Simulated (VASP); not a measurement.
## SrHfO3 (space group Pm-3m): computed properties

Calculation: PBEsol GGA, VASP's PBE PAW potentials (set 64) (plane waves; VASP).

```yaml
space_group: Pm-3m (221)
cell: a = b = c = 4.096 Å, α = β = γ = 90.00°
volume_per_atom: 13.75 Å³/atom
band gap (over mesh and band path): 3.69 eV
smallest direct gap (over mesh and band path): 3.97 eV
band_edge_character_without_spin_orbit_coupling: indirect, R to Γ
band_gap_with_spin_orbit_coupling: 3.58 eV
density: 7.59 g/cm³
mean ε∞ (DFPT): 4.44
mean ε∞ (independent particles): 4.54
```

```cif
data_HfO3Sr
_chemical_formula_sum 'Sr1 Hf1 O3'
_space_group_name_H-M_alt 'Pm-3m'
_space_group_IT_number 221
_space_group_name_Hall '-P 4 2 3'
_cell_length_a 4.09648
_cell_length_b 4.09648
_cell_length_c 4.09648
_cell_angle_alpha 90.000
_cell_angle_beta 90.000
_cell_angle_gamma 90.000
loop_
_atom_site_label
_atom_site_type_symbol
_atom_site_symmetry_multiplicity
_atom_site_Wyckoff_symbol
_atom_site_fract_x
_atom_site_fract_y
_atom_site_fract_z
_atom_site_occupancy
Sr1 Sr 1 b 0.50000 0.50000 0.50000 1
Hf1 Hf 1 a 0.00000 0.00000 0.00000 1
O1 O 3 d 0.00000 0.00000 0.50000 1
```

Unless said otherwise, spin-orbit coupling is left out, though it shifts the bands of the heavy elements here.

The structure comes from a computed database's SrHfO3 entry (Pm-3m); how it stands against other phases isn't given here. It was relaxed first. Symmetry was kept, so distortions that lower it aren't found.
